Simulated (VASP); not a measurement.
VASP runs on Ag$_{2}$HgI$_{4}$ (space group I-42m) share one base input (LDA (Ceperley-Alder, Perdew-Zunger), plane waves, VASP's LDA PAW potentials (set 64)) and change the settings named in each case.

KPOINTS:
```
Automatic mesh
0
Gamma
3 3 3
0 0 0
```

### INCAR
```
ALGO = Normal
EDIFF = 1E-6
ENCUT = 300
ISIF = 2
ISMEAR = -1
LASPH = .TRUE.
LCHARG = .FALSE.
LMAXMIX = 6
LREAL = .FALSE.
LWAVE = .FALSE.
NELM = 100
PREC = Accurate
SIGMA = 0.05
SYSTEM = Ag2HgI4
```

**POSCAR**
```
Ag2HgI4
1
   -3.2554570000     3.2554570000     6.4196240000
    3.2554570000    -3.2554570000     6.4196240000
    3.2554570000     3.2554570000    -6.4196240000
Ag Hg I
2 1 4
Direct
  0.7500000000   0.2500000000   0.5000000000
  0.2500000000   0.7500000000   0.5000000000
  0.5000000000   0.5000000000   0.0000000000
  0.3554300000   0.8823300000   0.0000000000
  0.1176700000   0.1176700000   0.4731000000
  0.8823300000   0.3554300000   0.0000000000
  0.6445700000   0.6445700000   0.5269000000
```

POTCAR, in this order: Ag Hg I (LDA.64 set). Program: vasp_std.

```tsv
change	E (eV/atom)	P (GPa)	gap on the mesh (eV)
base run	-2.5411	-3.15	1.00
GGA = PS, POTCAR Ag Hg I (PBE.64 set)	-2.2556	-1.77	1.08
GGA_COMPAT = .FALSE., LNONCOLLINEAR = .TRUE., LSORBIT = .TRUE., MAGMOM = 0.0 0.0 0.0 0.0 0.0 0.0 0.0 0.0 0.0 0.0 0.0 0.0 0.0 0.0 0.0 0.0 0.0 0.0 0.0 0.0 0.0, program vasp_ncl	?	?	?
KPOINTS 5×5×5 Γ-centred mesh	-2.5420	-3.16	1.00
```

Question: Complete the blanks.

Answer: 
- GGA_COMPAT = .FALSE., LNONCOLLINEAR = .TRUE., LSORBIT = .TRUE., MAGMOM = 0.0 0.0 0.0 0.0 0.0 0.0 0.0 0.0 0.0 0.0 0.0 0.0 0.0 0.0 0.0 0.0 0.0 0.0 0.0 0.0 0.0, program vasp_ncl, E (eV/atom): -2.6723
- GGA_COMPAT = .FALSE., LNONCOLLINEAR = .TRUE., LSORBIT = .TRUE., MAGMOM = 0.0 0.0 0.0 0.0 0.0 0.0 0.0 0.0 0.0 0.0 0.0 0.0 0.0 0.0 0.0 0.0 0.0 0.0 0.0 0.0 0.0, program vasp_ncl, P (GPa): -3.11
- GGA_COMPAT = .FALSE., LNONCOLLINEAR = .TRUE., LSORBIT = .TRUE., MAGMOM = 0.0 0.0 0.0 0.0 0.0 0.0 0.0 0.0 0.0 0.0 0.0 0.0 0.0 0.0 0.0 0.0 0.0 0.0 0.0 0.0 0.0, program vasp_ncl, gap on the mesh (eV): 0.76

Energies of different potentials or functionals have different zeros.

The structure comes from a computed database's Ag2HgI4 entry (I-42m); how it stands against other phases isn't given here. The cell was not relaxed at this level.
